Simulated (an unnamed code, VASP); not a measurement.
# HfTe2: VASP beside the unnamed code

One calculation is typed for both programs; each brings its own data sets. How far apart do they land? The cell is taken from a series of runs on this material, whose earlier steps may have relaxed, scaled, displaced or heated it; both programs get it as it stands.

Program: the unnamed code. Level of theory: plane waves, with VASP 6.6.1 beside it; LDA. Results are calculated unless marked as measured.

## Step 1: Set-up

The cell holds 3 atoms: 1 Hf and 2 Te. Cell: a = 3.802 Å, b = 3.717 Å, c = 31.000 Å, α = 90.0°, β = 90.0°, γ = 120.8°. Vacuum lies along c.

## Step 2: VASP: zone-centre phonons, LDA

Second derivatives magnify differences that forces hide, and they need a tight electronic threshold.

Lines of VASP's logs that name or quote its potential files are left out.

INCAR reads:

```
SYSTEM = HfTe2
PREC = Accurate
ENCUT = 500
EDIFF = 1E-08
NELM = 120
ISMEAR = 0
SIGMA = 0.02
LREAL = .FALSE.
ALGO = Normal
GGA = PW92
NBANDS = 17
LASPH = .TRUE.
LORBIT = 11
LWAVE = .FALSE.
LCHARG = .FALSE.
ISIF = 2
IBRION = 8
GGA_COMPAT = .FALSE.
NELMDL = -8
KPAR = 2
```

POSCAR reads:

```
HfTe2
1.0
    3.8019208911      0.0000000000      0.0000000000
   -1.9009604455      3.1937832727      0.0000000000
    0.0000000000      0.0000000000     31.0000000000
Hf Te
1 2
Direct
    0.3264832251      0.6529664501      0.3225806452
    0.6700917208      0.3401834415      0.3823983066
    0.6700917208      0.3401834415      0.2627629838
```

KPOINTS reads:

```
Automatic mesh
0
Gamma
12 12 1
0 0 0
```

PAW data sets: Hf_pv and Te (LDA family, release 64).

The run is started by

```bash
mpirun -np 2 vasp_std
```

Numbers of over 12 decimals in the logs are rounded to 6 here.

The program printed:

```text
[banner, memory and clock lines left out]
running    2 mpi-ranks, on    1 nodes
 distrk:  each k-point on    1 cores,    2 groups
 distr:  one band on    1 cores,    1 groups

 POSCAR found type information on POSCAR HfTe
 POSCAR found :  2 types and       3 ions
|                                                                             |
|               ----> ADVICE to this user running VASP <----                  |
|                                                                             |
|     You enforced a specific xc type in the INCAR file but a different       |
|     [... a line on the potential file left out ...]
|     I HOPE YOU KNOW WHAT YOU ARE DOING!                                     |
|                                                                             |

 LDA part: xc-table for (Slater(with rela. corr.)+PW92), standard interpolation
 POSCAR, INCAR and KPOINTS ok, starting setup
 FFT: planning ... GRIDC
 FFT: planning ... GRID_SOFT
 FFT: planning ... GRID
 WAVECAR not read
 entering main loop
       N       E                     dE             d eps       ncg     rms          rms(c)
DAV:   1     0.935713648232E+02    0.93571E+02   -0.86020E+03  1846   0.868E+02
DAV:   2    -0.113326322939E+02   -0.10490E+03   -0.10316E+03  1932   0.151E+02
DAV:   3    -0.207339925464E+02   -0.94014E+01   -0.93323E+01  2156   0.446E+01
DAV:   4    -0.209784519606E+02   -0.24446E+00   -0.24358E+00  2378   0.789E+00
DAV:   5    -0.209811957968E+02   -0.27438E-02   -0.27429E-02  2265   0.891E-01
DAV:   6    -0.209812818819E+02   -0.86085E-04   -0.86083E-04  2383   0.113E-01
DAV:   7    -0.209812833095E+02   -0.14276E-05   -0.14273E-05  2297   0.155E-02
DAV:   8    -0.209812833516E+02   -0.42095E-07   -0.42129E-07  2400   0.206E-03    0.451E+01
DAV:   9    -0.202454683418E+02    0.73582E+00   -0.27395E+00  1647   0.682E+00    0.320E+01
DAV:  10    -0.202926233087E+02   -0.47155E-01   -0.23722E+00  1843   0.696E+00    0.131E+01
DAV:  11    -0.200995848114E+02    0.19304E+00   -0.93672E-01  1802   0.385E+00    0.109E+00
DAV:  12    -0.201003375518E+02   -0.75274E-03   -0.44857E-02  1855   0.994E-01    0.146E+00
DAV:  13    -0.200996219722E+02    0.71558E-03   -0.38672E-03  1907   0.323E-01    0.594E-01
DAV:  14    -0.200997388167E+02   -0.11684E-03   -0.33115E-04  1882   0.100E-01    0.594E-01
[...]
DAV:  24    -0.201006682405E+02   -0.67356E-05   -0.18126E-07  1778   0.110E-03    0.635E-04
DAV:  25    -0.201006702199E+02   -0.19794E-05   -0.74224E-08  1874   0.584E-04    0.350E-04
DAV:  26    -0.201006734518E+02   -0.32320E-05   -0.94171E-08  1584   0.565E-04    0.251E-04
DAV:  27    -0.201006738779E+02   -0.42610E-06   -0.44470E-09  1651   0.156E-04    0.123E-04
DAV:  28    -0.201006743834E+02   -0.50549E-06   -0.43267E-09  1461   0.168E-04    0.155E-04
DAV:  29    -0.201006744650E+02   -0.81581E-07    0.99608E-11  1619   0.617E-05    0.474E-05
DAV:  30    -0.201006745166E+02   -0.51605E-07    0.30672E-10  1364   0.463E-05    0.193E-05
DAV:  31    -0.201006745239E+02   -0.73119E-08    0.61111E-10  1193   0.160E-05
   1 F= -.20100675E+02 E0= -.20100505E+02  d E =-.339194E-03
 Linear response reoptimize wavefunctions to high precision
DAV:   1    -0.201006745271E+02   -0.31841E-08    0.63489E-10  1363   0.107E-05
DAV:   2    -0.201006745272E+02   -0.68212E-10    0.64566E-10   865   0.340E-06
 Linear response DOF=           6
 Linear response progress:
  Degree of freedom:   1/  6
       N       E                     dE             d eps       ncg     rms          rms(c)
RMM:   1    -0.210039151626E+00   -0.21004E+00    0.49038E+00  2727   0.129E+01
RMM:   2    -0.218902699817E+00   -0.88635E-02   -0.39815E-02  3831   0.122E+00    0.654E-01
RMM:   3    -0.218651055455E+00    0.25164E-03   -0.22885E-03  5367   0.216E-01    0.304E-01
RMM:   4    -0.218372930941E+00    0.27812E-03   -0.21989E-04  5480   0.664E-02    0.185E-01
RMM:   5    -0.218162866044E+00    0.21006E-03   -0.42546E-05  5394   0.352E-02    0.184E-02
[...]
RMM:  10    -0.218142116279E+00    0.21788E-06    0.14169E-06  6112   0.251E-04    0.667E-05
RMM:  11    -0.218141987438E+00    0.12884E-06    0.61964E-07  5997   0.138E-04    0.533E-05
RMM:  12    -0.218141923710E+00    0.63727E-07    0.49405E-07  5993   0.848E-05    0.260E-05
RMM:  13    -0.218141901889E+00    0.21821E-07    0.24937E-07  6194   0.550E-05    0.103E-05
RMM:  14    -0.218141862910E+00    0.38979E-07    0.18091E-07  6013   0.394E-05    0.199E-05
RMM:  15    -0.218141884388E+00   -0.21478E-07    0.81594E-08  5382   0.285E-05    0.611E-06
RMM:  16    -0.218141872221E+00    0.12167E-07    0.75654E-08  4381   0.210E-05    0.354E-06
RMM:  17    -0.218141871810E+00    0.41128E-09    0.43766E-08  3322   0.170E-05    0.397E-06
 first order change of Fermi-energy  -0.32932E-03
 force on displaced ion       1 direction 1 :  -3.349  -0.004   0.000
 Linear response progress:
  Degree of freedom:   2/  6
       N       E                     dE             d eps       ncg     rms          rms(c)
RMM:   1    -0.209231679994E+00   -0.20923E+00    0.48446E+00  1583   0.128E+01
RMM:   2    -0.218032285351E+00   -0.88006E-02   -0.38988E-02  2228   0.121E+00    0.554E-01
RMM:   3    -0.217849108241E+00    0.18318E-03   -0.22783E-03  3090   0.214E-01    0.252E-01
[...]
RMM:   3    -0.266598366160E+00    0.61519E-03   -0.37327E-03  3074   0.262E-01    0.228E-01
RMM:   4    -0.266230818117E+00    0.36755E-03   -0.44087E-04  3170   0.825E-02    0.176E-01
RMM:   5    -0.265939770198E+00    0.29105E-03   -0.45659E-05  3101   0.461E-02    0.657E-02
RMM:   6    -0.265862174055E+00    0.77596E-04   -0.30573E-05  2852   0.236E-02    0.702E-03
RMM:   7    -0.265876708591E+00   -0.14535E-04   -0.72400E-05  3285   0.860E-03    0.869E-03
RMM:   8    -0.265881066774E+00   -0.43582E-05    0.79141E-06  3105   0.492E-03    0.425E-03
RMM:   9    -0.265880891745E+00    0.17503E-06    0.53790E-06  3268   0.250E-03    0.245E-03
RMM:  10    -0.265879178364E+00    0.17134E-05    0.11507E-05  3090   0.158E-03    0.493E-04
RMM:  11    -0.265878649229E+00    0.52914E-06    0.12839E-05  3019   0.964E-04    0.446E-04
RMM:  12    -0.265877781917E+00    0.86731E-06    0.77214E-06  2868   0.818E-04    0.258E-04
RMM:  13    -0.265877650933E+00    0.13098E-06    0.50792E-06  3314   0.427E-04    0.269E-04
RMM:  14    -0.265877889886E+00   -0.23895E-06    0.26434E-06  2998   0.281E-04    0.118E-04
RMM:  15    -0.265877851095E+00    0.38790E-07    0.16539E-06  3052   0.206E-04    0.248E-05
RMM:  16    -0.265877840640E+00    0.10455E-07    0.11312E-06  3020   0.151E-04    0.134E-04
RMM:  17    -0.265877738808E+00    0.10183E-06    0.66938E-07  3058   0.126E-04    0.644E-05
RMM:  18    -0.265877777234E+00   -0.38426E-07    0.34107E-07  3230   0.652E-05    0.336E-05
RMM:  19    -0.265877739197E+00    0.38037E-07    0.21044E-07  3131   0.495E-05    0.197E-05
RMM:  20    -0.265877728072E+00    0.11125E-07    0.22457E-07  3208   0.260E-05    0.465E-06
RMM:  21    -0.265877733345E+00   -0.52732E-08    0.10802E-07  2881   0.196E-05    0.585E-06
RMM:  22    -0.265877731071E+00    0.22745E-08    0.80464E-08  2976   0.118E-05    0.150E-06
 first order change of Fermi-energy   0.69742E-04
 force on displaced ion       1 direction 3 :  -0.000  -0.001 -11.983
 Linear response progress:
  Degree of freedom:   4/  6
       N       E                     dE             d eps       ncg     rms          rms(c)
RMM:   1    -0.426415513233E-01   -0.42642E-01    0.40665E-02  6155   0.103E+00
RMM:   2    -0.436126043785E-01   -0.97105E-03   -0.19463E-03  4581   0.238E-01    0.312E-01
RMM:   3    -0.436845582282E-01   -0.71954E-04   -0.27846E-04  4334   0.903E-02    0.189E-01
RMM:   4    -0.439029919017E-01   -0.21843E-03   -0.11795E-04  4295   0.567E-02    0.101E-02
RMM:   5    -0.438822456114E-01    0.20746E-04   -0.68757E-06  4566   0.154E-02    0.605E-03
RMM:   6    -0.438703888986E-01    0.11857E-04   -0.10367E-06  4674   0.562E-03    0.308E-03
RMM:   7    -0.438687573550E-01    0.16315E-05   -0.68885E-08  4786   0.161E-03    0.170E-03
RMM:   8    -0.438679647501E-01    0.79260E-06   -0.16913E-08  4888   0.538E-04    0.639E-04
RMM:   9    -0.438683279815E-01   -0.36323E-06    0.93724E-10  4818   0.192E-04    0.332E-04
RMM:  10    -0.438684188876E-01   -0.90906E-07    0.28265E-09  4858   0.757E-05    0.880E-05
RMM:  11    -0.438683928287E-01    0.26059E-07    0.95504E-09  5067   0.243E-05    0.136E-05
RMM:  12    -0.438683754774E-01    0.17351E-07   -0.47751E-09  4802   0.133E-05    0.855E-06
RMM:  13    -0.438683683056E-01    0.71719E-08   -0.93990E-09  4581   0.832E-06    0.176E-06
 first order change of Fermi-energy   0.15199E-03
 force on displaced ion       2 direction 1 :  -2.217   0.013  -0.003
 Linear response progress:
  Degree of freedom:   5/  6
       N       E                     dE             d eps       ncg     rms          rms(c)
RMM:   1    -0.417726264935E-01   -0.41773E-01    0.36257E-02  3563   0.100E+00
RMM:   2    -0.425894026072E-01   -0.81678E-03   -0.17516E-03  2670   0.227E-01    0.235E-01
RMM:   3    -0.426832596803E-01   -0.93857E-04   -0.23911E-04  2543   0.807E-02    0.146E-01
RMM:   4    -0.428782465795E-01   -0.19499E-03   -0.89998E-05  2514   0.497E-02    0.131E-02
RMM:   5    -0.428754644101E-01    0.27822E-05   -0.11012E-05  2746   0.153E-02    0.623E-03
RMM:   6    -0.428623189335E-01    0.13145E-04   -0.10195E-06  2581   0.559E-03    0.446E-03
RMM:   7    -0.428572415677E-01    0.50774E-05   -0.27909E-07  2818   0.222E-03    0.286E-03
RMM:   8    -0.428570941586E-01    0.14741E-06    0.47180E-08  2824   0.840E-04    0.113E-03
RMM:   9    -0.428563309969E-01    0.76316E-06   -0.11107E-08  2804   0.300E-04    0.233E-04
RMM:  10    -0.428567561298E-01   -0.42513E-06    0.16285E-09  2645   0.132E-04    0.132E-04
RMM:  11    -0.428567468953E-01    0.92345E-08    0.65042E-10  2774   0.544E-05    0.363E-05
 first order change of Fermi-energy   0.85927E+00
 force on displaced ion       2 direction 2 :  -0.000  -2.215   0.446
 Linear response progress:
  Degree of freedom:   6/  6
       N       E                     dE             d eps       ncg     rms          rms(c)
RMM:   1    -0.830860314005E-01   -0.83086E-01    0.64915E-02  3516   0.111E+00
RMM:   2    -0.829699359932E-01    0.11610E-03   -0.27531E-03  2792   0.264E-01    0.462E-01
RMM:   3    -0.828148040107E-01    0.15513E-03   -0.45086E-04  2457   0.102E-01    0.254E-01
RMM:   4    -0.828373494873E-01   -0.22545E-04   -0.17282E-04  2500   0.574E-02    0.803E-02
RMM:   5    -0.828190911732E-01    0.18258E-04   -0.39020E-05  2475   0.276E-02    0.143E-02
RMM:   6    -0.828080523558E-01    0.11039E-04   -0.21694E-06  2628   0.859E-03    0.792E-03
RMM:   7    -0.828014149807E-01    0.66374E-05   -0.67811E-07  2716   0.389E-03    0.268E-03
RMM:   8    -0.828040998821E-01   -0.26849E-05   -0.29467E-08  2567   0.163E-03    0.206E-03
RMM:   9    -0.828049005238E-01   -0.80064E-06   -0.30604E-09  2732   0.626E-04    0.108E-03
RMM:  10    -0.828054705328E-01   -0.57001E-06   -0.20389E-08  2580   0.548E-04    0.345E-04
RMM:  11    -0.828060219076E-01   -0.55137E-06    0.60988E-10  2638   0.205E-04    0.167E-04
RMM:  12    -0.828067781228E-01   -0.75622E-06   -0.14166E-08  2723   0.317E-04    0.281E-04
RMM:  13    -0.828072379318E-01   -0.45981E-06   -0.23133E-08  2813   0.263E-04    0.986E-05
RMM:  14    -0.828073643302E-01   -0.12640E-06    0.44964E-09  2741   0.117E-04    0.369E-05
RMM:  15    -0.828074108888E-01   -0.46559E-07    0.45715E-09  2825   0.939E-05    0.315E-05
RMM:  16    -0.828074589649E-01   -0.48076E-07    0.13838E-08  2828   0.729E-05    0.315E-05
RMM:  17    -0.828074570246E-01    0.19403E-08    0.11519E-08  2831   0.392E-05    0.633E-06
 first order change of Fermi-energy   0.10058E+01
 force on displaced ion       2 direction 3 :   0.000   0.478  -8.801
 Linear response finished
```

From OUTCAR (step 2):

```text
ion  position               nearest neighbor table
   1  0.326  0.653  0.323-   3 2.84   2 2.84   3 2.84   2 2.84   3 2.87   2 2.87
   2  0.670  0.340  0.382-   1 2.84   1 2.84   1 2.87
   3  0.670  0.340  0.263-   1 2.84   1 2.84   1 2.87

  LATTYP: Found a base centered orthorhombic cell.
 ALAT       =     3.8019208911
 B/A-ratio  =     1.6800892834
 C/A-ratio  =     8.1537730237

 Subroutine GETGRP returns: Found  4 space group operations
 (whereof  2 operations were pure point group operations)

The static configuration has the point symmetry C_1h.
 The point group associated with its full space group is C_2v.

 Found     43 irreducible k-points:

   k-points           NKPTS =     43   k-points in BZ     NKDIM =     43   number of bands    NBANDS=     17

   dimension x,y,z NGX =    28 NGY =   28 NGZ =  240
   dimension x,y,z NGXF=    56 NGYF=   56 NGZF=  480

   ENCUT  =  500.0 eV  36.75 Ry    6.06 a.u.   6.93  6.78 56.52*2*pi/ulx,y,z

   NELECT =      22.0000    total number of electrons

 k-points in reciprocal lattice and weights: Automatic mesh
   0.00000000  0.00000000  0.00000000       0.007
   0.08333333  0.00000000  0.00000000       0.028
   0.16666667 -0.00000000  0.00000000       0.028
   0.25000000 -0.00000000  0.00000000       0.028
   0.33333333 -0.00000000  0.00000000       0.028
   0.41666667 -0.00000000  0.00000000       0.028
   0.50000000 -0.00000000  0.00000000       0.014
   0.00000000  0.08333333  0.00000000       0.014
   0.08333333  0.08333333  0.00000000       0.028
[...]
0.16666667  0.41666667  0.00000000       0.014
   0.00000000  0.50000000  0.00000000       0.007

 average (electrostatic) potential at core
       1 -45.7116       2 -97.2727       3 -97.2727

  Total        0.4647421      0.5952833      0.0582708      0.0000000      0.0000000      0.0000000
  in kB        1.9781188      2.5337520      0.2480225      0.0000000      0.0000000      0.0000000
  external PRESSURE =       1.5866311 kB  Pullay stress =       0.0000000 kB

  energy-cutoff  :      500.00
  volume of cell :      376.42
      direct lattice vectors                 reciprocal lattice vectors
     3.801920891  0.000000000  0.000000000     0.263024936  0.156554142  0.000000000
    -1.900960445  3.193783273  0.000000000     0.000000000  0.313108284  0.000000000
     0.000000000  0.000000000 31.000000000     0.000000000  0.000000000  0.032258065

 POSITION                                       TOTAL-FORCE (eV/Angst)
 -----------------------------------------------------------------------------------
      0.00000      2.08543     10.00000        -0.000000     -0.002286      0.000000
      1.90096      1.08647     11.85435         0.000000      0.001143      0.017552
      1.90096      1.08647      8.14565         0.000000      0.001143     -0.017552
 -----------------------------------------------------------------------------------
    total drift:                                0.000000     -0.000179     -0.000007

 Eigenvectors and eigenvalues of the dynamical matrix
 ----------------------------------------------------

   1 f  =    5.282965 THz    33.193851 2PiTHz  176.220760 cm-1    21.848580 meV
             X         Y         Z           dx          dy          dz
      0.000000  2.085433 10.000000     0.000000    0.000000   -0.766709
      1.900960  1.086472 11.854348    -0.000000   -0.021753    0.453437
      1.900960  1.086472  8.145652     0.000000    0.021753    0.453437

   2 f  =    4.759565 THz    29.905230 2PiTHz  158.762005 cm-1    19.683971 meV
             X         Y         Z           dx          dy          dz
      0.000000  2.085433 10.000000     0.000000    0.157096   -0.000000
      1.900960  1.086472 11.854348    -0.000000   -0.092831    0.692129
      1.900960  1.086472  8.145652    -0.000000   -0.092831   -0.692129

   3 f  =    3.562553 THz    22.384180 2PiTHz  118.833974 cm-1    14.733528 meV
             X         Y         Z           dx          dy          dz
      0.000000  2.085433 10.000000     0.000000    0.750785   -0.000000
      1.900960  1.086472 11.854348    -0.000000   -0.444076   -0.144766
      1.900960  1.086472  8.145652    -0.000000   -0.444076    0.144766

   4 f  =    2.815393 THz    17.689636 2PiTHz   93.911405 cm-1    11.643525 meV
             X         Y         Z           dx          dy          dz
      0.000000  2.085433 10.000000     0.760694   -0.000000    0.000000
      1.900960  1.086472 11.854348    -0.458991    0.000000    0.000000
      1.900960  1.086472  8.145652    -0.458991    0.000000   -0.000000

   5 f  =    2.270351 THz    14.265039 2PiTHz   75.730773 cm-1     9.389415 meV
             X         Y         Z           dx          dy          dz
      0.000000  2.085433 10.000000    -0.000000   -0.000000    0.000000
      1.900960  1.086472 11.854348    -0.707107   -0.000000   -0.000000
      1.900960  1.086472  8.145652     0.707107    0.000000   -0.000000

   6 f  =    1.750467 THz    10.998510 2PiTHz   58.389301 cm-1     7.239347 meV
             X         Y         Z           dx          dy          dz
      0.000000  2.085433 10.000000     0.000000   -0.000000   -0.023845
      1.900960  1.086472 11.854348    -0.000000    0.706772    0.013747
      1.900960  1.086472  8.145652     0.000000   -0.706772    0.013747

   7 f/i=    0.000504 THz     0.003169 2PiTHz    0.016824 cm-1     0.002086 meV
             X         Y         Z           dx          dy          dz
      0.000000  2.085433 10.000000     0.000000    0.641594    0.000000
      1.900960  1.086472 11.854348     0.000000    0.542382   -0.000066
      1.900960  1.086472  8.145652     0.000000    0.542382    0.000066

   8 f/i=    0.000703 THz     0.004417 2PiTHz    0.023448 cm-1     0.002907 meV
             X         Y         Z           dx          dy          dz
      0.000000  2.085433 10.000000    -0.000000   -0.000000    0.641551
      1.900960  1.086472 11.854348    -0.000000    0.000272    0.542407
      1.900960  1.086472  8.145652    -0.000000   -0.000272    0.542407

   9 f/i=    0.027938 THz     0.175543 2PiTHz    0.931928 cm-1     0.115544 meV
             X         Y         Z           dx          dy          dz
      0.000000  2.085433 10.000000     0.649111   -0.000000    0.000000
      1.900960  1.086472 11.854348     0.537892   -0.000000    0.000000
      1.900960  1.086472  8.145652     0.537892   -0.000000    0.000000

 ELASTIC MODULI CONTR FROM IONIC RELAXATION (kBar)
 Direction    XX          YY          ZZ          XY          YZ          ZX
 --------------------------------------------------------------------------------
 XX         -56.5237    -22.1542   -128.4917     -0.0000     -0.0000     -0.0000
 YY         -22.1542   -128.3421   -125.2741     -0.0000     -0.0000      0.0000
 ZZ        -128.4917   -125.2741   -338.9906     -0.0000     -0.0000     -0.0000
 XY          -0.0000     -0.0000     -0.0000    -79.5070     -0.0000      0.0000
 YZ           0.0000     -0.0000     -0.0000     -0.0000    -37.5120     -0.0000
 ZX          -0.0000      0.0000     -0.0000      0.0000     -0.0000    -69.9915
 --------------------------------------------------------------------------------
```

Harder data sets than Hf_pv exist (the GW ones), and pressures, volumes and forces can shift noticeably with them.

(Part 1 of 2 ends here.)

[Lines on the potential files, build, host, timing and source positions are cut from VASP's logs without a mark.]

[Logs are printed without paths, hosts, clocks, repeated set-up lines and the standing remarks that a program may print on its own settings, such as how far it seeks lower states.]

[Hosts, paths, dates, database ids (printed as entryN), source tags and the programs' standing remarks are cut or masked in the printed files.]

[VASP runs that did not converge can be left out without a line of their own.]
